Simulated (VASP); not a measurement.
OSZICAR of a VASP run on Pd:

### OSZICAR
```
...
DAV:   3    -0.933190794788E+02   -0.50369E+02   -0.45419E+02  5140   0.582E+01
DAV:   4    -0.949683720768E+02   -0.16493E+01   -0.16140E+01  5280   0.105E+01
DAV:   5    -0.950237933014E+02   -0.55421E-01   -0.55337E-01  5376   0.198E+00    0.274E+01
DAV:   6    -0.926523986398E+02    0.23714E+01   -0.19374E+01  4808   0.178E+01    0.192E+01
DAV:   7    -0.141968337584E+03   -0.49316E+02   -0.73813E+01  6148   0.904E+01    0.554E+01
DAV:   8    -0.111840693897E+03    0.30128E+02   -0.49643E+01  5532   0.289E+01    0.349E+01
DAV:   9    -0.990581309972E+02    0.12783E+02   -0.15670E+01  4896   0.259E+01    0.227E+01
DAV:  10    -0.949151803468E+02    0.41430E+01   -0.16639E+01  4868   0.231E+01    0.196E+01
DAV:  11    -0.903400027074E+02    0.45752E+01   -0.56915E+00  4916   0.181E+01    0.374E+00
DAV:  12    -0.905927125860E+02   -0.25271E+00   -0.19312E+00  4768   0.785E+00    0.633E+00
DAV:  13    -0.903480459078E+02    0.24467E+00   -0.44548E-01  4852   0.473E+00    0.256E+00
DAV:  14    -0.903818708986E+02   -0.33825E-01   -0.25262E-01  4768   0.329E+00    0.284E+00
DAV:  15    -0.903334787993E+02    0.48392E-01   -0.16245E-01  4680   0.280E+00    0.169E+00
DAV:  16    -0.903159790288E+02    0.17500E-01   -0.71715E-02  4876   0.168E+00    0.102E+00
DAV:  17    -0.903116922169E+02    0.42868E-02   -0.27781E-02  4764   0.113E+00    0.620E-01
DAV:  18    -0.903140187976E+02   -0.23266E-02   -0.16315E-02  4876   0.688E-01    0.961E-01
DAV:  19    -0.903092090327E+02    0.48098E-02   -0.72607E-03  4756   0.507E-01    0.387E-01
DAV:  20    -0.903095626028E+02   -0.35357E-03   -0.64730E-03  4908   0.481E-01    0.402E-01
DAV:  21    -0.903085061281E+02    0.10565E-02   -0.18959E-03  4708   0.299E-01    0.158E-01
DAV:  22    -0.903087530529E+02   -0.24692E-03   -0.40171E-04  4888   0.115E-01    0.217E-01
DAV:  23    -0.903085986480E+02    0.15440E-03   -0.41696E-04  4920   0.106E-01    0.813E-02
DAV:  24    -0.903086696772E+02   -0.71029E-04   -0.13608E-04  4664   0.644E-02    0.318E-02
DAV:  25    -0.903088292045E+02   -0.15953E-03   -0.34788E-05  3336   0.327E-02    0.240E-02
DAV:  26    -0.903090577800E+02   -0.22858E-03   -0.40828E-05  3552   0.271E-02    0.506E-02
DAV:  27    -0.903091940693E+02   -0.13629E-03   -0.32878E-05  3212   0.269E-02    0.230E-02
DAV:  28    -0.903092336189E+02   -0.39550E-04   -0.61306E-06  2916   0.125E-02    0.138E-02
DAV:  29    -0.903092684467E+02   -0.34828E-04   -0.61995E-06  2924   0.910E-03    0.384E-03
DAV:  30    -0.903092922492E+02   -0.23803E-04   -0.37377E-06  2848   0.801E-03    0.993E-03
DAV:  31    -0.903093026934E+02   -0.10444E-04   -0.15388E-06  2720   0.599E-03    0.214E-03
DAV:  32    -0.903093173036E+02   -0.14610E-04   -0.84243E-07  2760   0.313E-03    0.507E-03
DAV:  33    -0.903093205290E+02   -0.32253E-05   -0.26343E-07  2612   0.271E-03
   1 F= -.90309321E+02 E0= -.90305285E+02  d E =-.903093E+02
       N       E                     dE             d eps       ncg     rms          rms(c)
DAV:   1    -0.903102609251E+02   -0.94362E-03   -0.59281E-01  4596   0.203E+00    0.870E-02
DAV:   2    -0.903126108086E+02   -0.23499E-02   -0.11772E-02  4824   0.438E-01    0.491E-01
DAV:   3    -0.903110596587E+02    0.15511E-02   -0.49878E-03  4832   0.374E-01    0.142E-01
DAV:   4    -0.903110201200E+02    0.39539E-04   -0.60827E-04  4824   0.149E-01    0.982E-02
DAV:   5    -0.903109507264E+02    0.69394E-04   -0.19376E-04  4792   0.961E-02    0.460E-02
DAV:   6    -0.903109453988E+02    0.53276E-05   -0.79119E-05  4060   0.585E-02
   2 F= -.90310945E+02 E0= -.90306932E+02  d E =-.162487E-02
       N       E                     dE             d eps       ncg     rms          rms(c)
DAV:   1    -0.903105797020E+02    0.37102E-03   -0.87680E-01  4544   0.247E+00    0.108E-01
DAV:   2    -0.903119178773E+02   -0.13382E-02   -0.13166E-02  4724   0.415E-01    0.210E-01
DAV:   3    -0.903127385260E+02   -0.82065E-03   -0.46706E-03  4876   0.360E-01    0.420E-01
DAV:   4    -0.903116289653E+02    0.11096E-02   -0.29363E-03  4912   0.281E-01    0.102E-01
DAV:   5    -0.903115931692E+02    0.35796E-04   -0.24941E-04  4876   0.103E-01    0.642E-02
DAV:   6    -0.903115869291E+02    0.62402E-05   -0.15664E-04  4768   0.820E-02    0.589E-02
DAV:   7    -0.903115699302E+02    0.16999E-04   -0.11682E-04  4628   0.517E-02    0.198E-02
DAV:   8    -0.903115697290E+02    0.20121E-06   -0.27520E-05  2532   0.384E-02
   3 F= -.90311570E+02 E0= -.90307614E+02  d E =-.224920E-02
       N       E                     dE             d eps       ncg     rms          rms(c)
DAV:   1    -0.903118254634E+02   -0.25553E-03   -0.42806E-01  4536   0.173E+00    0.717E-02
DAV:   2    -0.903137142857E+02   -0.18888E-02   -0.85529E-03  4756   0.386E-01    0.440E-01
DAV:   3    -0.903124358754E+02    0.12784E-02   -0.40954E-03  4804   0.343E-01    0.139E-01
DAV:   4    -0.903123925268E+02    0.43349E-04   -0.48962E-04  4816   0.133E-01    0.935E-02
DAV:   5    -0.903123356211E+02    0.56906E-04   -0.10707E-04  4460   0.695E-02    0.439E-02
DAV:   6    -0.903123313307E+02    0.42905E-05   -0.52481E-05  3616   0.482E-02
   4 F= -.90312331E+02 E0= -.90308384E+02  d E =-.761602E-03
       N       E                     dE             d eps       ncg     rms          rms(c)
DAV:   1    -0.903086004932E+02    0.37351E-02   -0.38567E+00  4536   0.519E+00    0.207E-01
DAV:   2    -0.903198856119E+02   -0.11285E-01   -0.64785E-02  4756   0.101E+00    0.954E-01
DAV:   3    -0.903145008289E+02    0.53848E-02   -0.24542E-02  4800   0.850E-01    0.460E-01
DAV:   4    -0.903136860103E+02    0.81482E-03   -0.40297E-03  4768   0.377E-01    0.269E-01
DAV:   5    -0.903131787414E+02    0.50727E-03   -0.86205E-04  4864   0.201E-01    0.126E-01
DAV:   6    -0.903131636287E+02    0.15113E-04   -0.54255E-04  4772   0.148E-01    0.134E-01
DAV:   7    -0.903130671018E+02    0.96527E-04   -0.82717E-04  4780   0.138E-01    0.847E-02
DAV:   8    -0.903130267710E+02    0.40331E-04   -0.13184E-04  4676   0.704E-02    0.380E-02
DAV:   9    -0.903130179263E+02    0.88447E-05   -0.29128E-05  2704   0.338E-02
   5 F= -.90313018E+02 E0= -.90309147E+02  d E =-.144820E-02
       N       E                     dE             d eps       ncg     rms          rms(c)
DAV:   1    -0.903131000202E+02   -0.73249E-04   -0.47590E-01  4536   0.182E+00    0.905E-02
DAV:   2    -0.903188436410E+02   -0.57436E-02   -0.17173E-02  4772   0.611E-01    0.852E-01
DAV:   3    -0.903137622915E+02    0.50813E-02   -0.12115E-02  4876   0.596E-01    0.164E-01
DAV:   4    -0.903137125901E+02    0.49701E-04   -0.72164E-04  4856   0.158E-01    0.965E-02
DAV:   5    -0.903136709845E+02    0.41606E-04   -0.14607E-04  4784   0.786E-02    0.637E-02
DAV:   6    -0.903136519562E+02    0.19028E-04   -0.44150E-05  3452   0.506E-02    0.432E-02
DAV:   7    -0.903136512810E+02    0.67522E-06   -0.10267E-04  4540   0.494E-02    0.398E-02
DAV:   8    -0.903136455809E+02    0.57001E-05   -0.20908E-05  2480   0.316E-02
   6 F= -.90313646E+02 E0= -.90309780E+02  d E =-.627655E-03
       N       E                     dE             d eps       ncg     rms          rms(c)
DAV:   1    -0.903097829398E+02    0.38683E-02   -0.42876E+00  4536   0.547E+00    0.243E-01
DAV:   2    -0.903439606800E+02   -0.34178E-01   -0.12030E-01  4776   0.155E+00    0.199E+00
DAV:   3    -0.903160778760E+02    0.27883E-01   -0.73363E-02  4864   0.147E+00    0.470E-01
DAV:   4    -0.903152881919E+02    0.78968E-03   -0.51430E-03  4956   0.424E-01    0.269E-01
DAV:   5    -0.903148846805E+02    0.40351E-03   -0.10975E-03  4744   0.215E-01    0.174E-01
DAV:   6    -0.903147345917E+02    0.15009E-03   -0.40425E-04  4812   0.141E-01    0.119E-01
DAV:   7    -0.903147036335E+02    0.30958E-04   -0.90163E-04  4804   0.145E-01    0.121E-01
DAV:   8    -0.903146403591E+02    0.63274E-04   -0.22574E-04  4580   0.978E-02    0.822E-02
DAV:   9    -0.903145971153E+02    0.43244E-04   -0.88354E-05  3260   0.523E-02    0.207E-02
DAV:  10    -0.903145978838E+02   -0.76850E-06   -0.12397E-05  2556   0.201E-02
   7 F= -.90314598E+02 E0= -.90310750E+02  d E =-.157996E-02
       N       E                     dE             d eps       ncg     rms          rms(c)
DAV:   1    -0.903142416837E+02    0.35543E-03   -0.36799E-01  4536   0.160E+00    0.782E-02
DAV:   2    -0.903187045591E+02   -0.44629E-02   -0.13223E-02  4768   0.534E-01    0.758E-01
DAV:   3    -0.903147067652E+02    0.39978E-02   -0.92886E-03  4876   0.521E-01    0.117E-01
DAV:   4    -0.903147350819E+02   -0.28317E-04   -0.47789E-04  4944   0.124E-01    0.935E-02
DAV:   5    -0.903146902434E+02    0.44839E-04   -0.12373E-04  4672   0.744E-02    0.587E-02
DAV:   6    -0.903146747315E+02    0.15512E-04   -0.39774E-05  3124   0.442E-02    0.388E-02
DAV:   7    -0.903146749618E+02   -0.23030E-06   -0.84496E-05  3648   0.454E-02
   8 F= -.90314675E+02 E0= -.90310833E+02  d E =-.165704E-02
       N       E                     dE             d eps       ncg     rms          rms(c)
DAV:   1    -0.903146585363E+02    0.16195E-04   -0.49298E-01  4536   0.186E+00    0.767E-02
DAV:   2    -0.903156783572E+02   -0.10198E-02   -0.73813E-03  4712   0.332E-01    0.239E-01
DAV:   3    -0.903156225997E+02    0.55758E-04   -0.29365E-03  4872   0.286E-01    0.251E-01
DAV:   4    -0.903152847375E+02    0.33786E-03   -0.64960E-04  4792   0.144E-01    0.885E-02
DAV:   5    -0.903152548253E+02    0.29912E-04   -0.16932E-04  4832   0.867E-02    0.774E-02
DAV:   6    -0.903152297319E+02    0.25093E-04   -0.60492E-05  3388   0.519E-02    0.472E-02
DAV:   7    -0.903152266611E+02    0.30708E-05   -0.11260E-04  4772   0.500E-02    0.320E-02
DAV:   8    -0.903152200650E+02    0.65961E-05   -0.25474E-05  2480   0.365E-02
   9 F= -.90315220E+02 E0= -.90311386E+02  d E =-.545103E-03
```

Which electronic solver shows in the log?

It is blocked Davidson (ALGO = Normal, or the opening steps of other solvers). The INCAR had ALGO = Normal.

Can the final energy be trusted as converged?

The run converged. It stopped with EDIFF = 1E-5, NELM = 100, NSW = 120 and EDIFFG = -0.03 after 9 ionic steps (PBE GGA, plane waves, VASP's PBE PAW potentials (set 64)).

The cell is a thin slab with vacuum, built from Pd (fcc): (210) face.
